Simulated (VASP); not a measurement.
Given:

```xyz
4
Lattice="2.9166 -2.9148 0.0037 2.9166 2.9148 0.0037 -2.0238 0.0000 22.0219" Properties=species:S:1:pos:R:3 pbc="T T T"
Pb     2.3518    -0.0587    20.6246
Pb     1.4576    -0.0587     1.4047
S     -0.5689    -0.0597    20.7794
S      4.3783    -0.0597     1.2498
```

Calculation: LDA (Ceperley-Alder, Perdew-Zunger), VASP's LDA PAW potentials (set 64) (plane waves; VASP 6.6.1). Settings: 400 eV cut-off, 6×6×2 Γ-centred mesh, tetrahedra with Blöchl corrections, potentials Pb_d S.

The cell holds a wide vacuum, so values per volume refer to the whole cell. The cores are frozen, which limits the accuracy of field gradients.

### Question
Give the principal components of the electric field gradient (V/Å²) and the asymmetry η = (Vyy − Vxx)/Vzz at each nucleus, with the axes ordered so that |Vzz| ≥ |Vxx| ≥ |Vyy|.

### Answer

```csv
atom,Vxx,Vyy,Vzz,η
Pb1,92.7,89.9,-182.6,0.015
Pb2,92.7,89.9,-182.6,0.015
S3,2.5,2.4,-4.9,0.04
S4,2.5,2.4,-4.9,0.04
```

The cell is a sheet with vacuum, built from a database entry that may be metastable or hypothetical.
